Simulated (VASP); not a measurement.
Level of theory: PBE GGA, VASP's PBE PAW potentials (set 64) (plane waves; VASP 6.6.1).

VASP ran on this input.

**KPOINTS**
```
k-points along high-symmetry lines
10
Line-mode
Reciprocal
  0.000000   0.000000   0.000000 ! GAMMA
  0.000000   0.500000   0.000000 ! M

  0.000000   0.500000   0.000000 ! M
 -0.333333   0.666667   0.000000 ! K

 -0.333333   0.666667   0.000000 ! K
  0.000000   0.000000   0.000000 ! GAMMA

  0.000000   0.000000   0.000000 ! GAMMA
  0.000000   0.000000   0.500000 ! A

  0.000000   0.000000   0.500000 ! A
  0.000000   0.500000   0.500000 ! L

  0.000000   0.500000   0.500000 ! L
 -0.333333   0.666667   0.500000 ! H

 -0.333333   0.666667   0.500000 ! H
  0.000000   0.000000   0.500000 ! A

  0.000000   0.500000   0.500000 ! L
  0.000000   0.500000   0.000000 ! M

 -0.333333   0.666667   0.500000 ! H
 -0.333333   0.666667   0.000000 ! K
```

### INCAR
```
! general
SYSTEM   =  MnAs
PREC     =  Accurate
ENCUT    =  400
LREAL    =  F
LASPH    =  T
ICHARG   =  11

! electronic loop
EDIFF    =  1E-7
NELM     =  100
ALGO     =  Normal
LMAXMIX  =  4

! smearing
ISMEAR   =  0
SIGMA    =  0.05

! functional
GGA      =  PE

! spin
ISPIN    =  2
MAGMOM   =  2*2.9 2*-0.1

! output
LWAVE    =  F
LCHARG   =  F
LORBIT   =  11
```

File POSCAR:
```
MnAs
5.4965680
  0.3316865364  -0.5744978474   0.0000000000
  0.3316865364   0.5744978474   0.0000000000
  0.0000000000   0.0000000000   0.9999999427
Mn As
2 2
Direct
  0.0000000000   0.0000000000   0.5000000000
  0.0000000000   0.0000000000   1.0000000000
  0.3333330000   0.6666670000   0.2500000000
  0.6666670000   0.3333330000   0.7500000000
```

POTCAR, in this order: Mn_pv As (PBE.64 set). Program: vasp_std. Read from the step before: CHGCAR.

The run wrote:

OSZICAR:
```
       N       E                     dE             d eps       ncg     rms          rms(c)
DAV:   1     0.286682475358E+03    0.28668E+03   -0.17934E+04 10168   0.131E+03
DAV:   2    -0.129730704735E+02   -0.29966E+03   -0.28887E+03  9364   0.383E+02
DAV:   3    -0.276070667324E+02   -0.14634E+02   -0.14167E+02 10534   0.930E+01
DAV:   4    -0.278768609843E+02   -0.26979E+00   -0.26876E+00  9522   0.119E+01
DAV:   5    -0.278807068389E+02   -0.38459E-02   -0.38456E-02 10073   0.161E+00
DAV:   6    -0.278808242909E+02   -0.11745E-03   -0.11745E-03  9736   0.273E-01
DAV:   7    -0.278808291354E+02   -0.48445E-05   -0.48454E-05 10158   0.532E-02
DAV:   8    -0.278808293629E+02   -0.22753E-06   -0.22724E-06  9116   0.111E-02
DAV:   9    -0.278808293740E+02   -0.11059E-07   -0.11113E-07  6377   0.244E-03
   1 F= -.27880829E+02 E0= -.27879477E+02  d E =-.270572E-02  mag=     5.5733
```

**OUTCAR**
```



 magnetization (x)

# of ion       s       p       d       tot
------------------------------------------
    1        0.036   0.023   2.833   2.892
    2        0.036   0.023   2.833   2.892
    3        0.008  -0.119   0.007  -0.104
    4        0.008  -0.119   0.007  -0.104
--------------------------------------------------
tot          0.089  -0.192   5.678   5.576
```
(Selected blocks of OUTCAR.)

OUTCAR:
```
 val. band max:        7.5477207021   @ k =   0.0000   0.5000   0.3889

 cond. band min:       7.5732272269   @ k =  -0.2963   0.6481   0.0000



 spin component 1

 k-point     1 :       0.0000    0.0000    0.0000
  band No.  band energies     occupation
      1     -42.1928      1.00000
      2     -42.1927      1.00000
      3     -42.1776      1.00000
      4     -42.1776      1.00000
      5     -41.9996      1.00000
      6     -41.8584      1.00000
      7      -6.0815      1.00000
      8      -3.1782      1.00000
      9       0.7816      1.00000
     10       3.2088      1.00000
     11       3.2088      1.00000
     12       4.0685      1.00000
     13       4.6462      1.00000
     14       4.6462      1.00000
     15       4.9329      1.00000
     16       4.9329      1.00000
     17       5.9789      1.00000
     18       5.9789      1.00000
     19       7.5103      0.92251
     20       8.1619      0.00000
     21       8.1619      0.00000
     22       9.3454      0.00000
     23      10.7782      0.00000
     24      10.7782      0.00000
     25      11.4485      0.00000

 k-point     2 :       0.0000    0.0556    0.0000
  band No.  band energies     occupation
      1     -42.1927      1.00000
      2     -42.1926      1.00000
      3     -42.1779      1.00000
      4     -42.1777      1.00000
      5     -41.9995      1.00000
      6     -41.8583      1.00000
      7      -6.0414      1.00000
      8      -3.1727      1.00000
      9       0.8293      1.00000
     10       3.1995      1.00000
     11       3.2209      1.00000
     12       4.0600      1.00000
     13       4.6079      1.00000
     14       4.6254      1.00000
     15       4.8914      1.00000
     16       4.9487      1.00000
     17       5.9597      1.00000
     18       5.9775      1.00000
     19       7.5006      0.95506
     20       7.9103      0.00000
     21       8.0987      0.00000
     22       9.4064      0.00000
...
```

The density is held fixed in this step, so its total energy and stress have no physical meaning. The compound is a ferromagnetic metal here: the "val. band max" and "cond. band min" are only the levels next to the Fermi level among the k-points of the path, not the edges of a gap.

The compound is MnAs in the NiAs type structure. It was relaxed first, which changed the volume by -7 %.
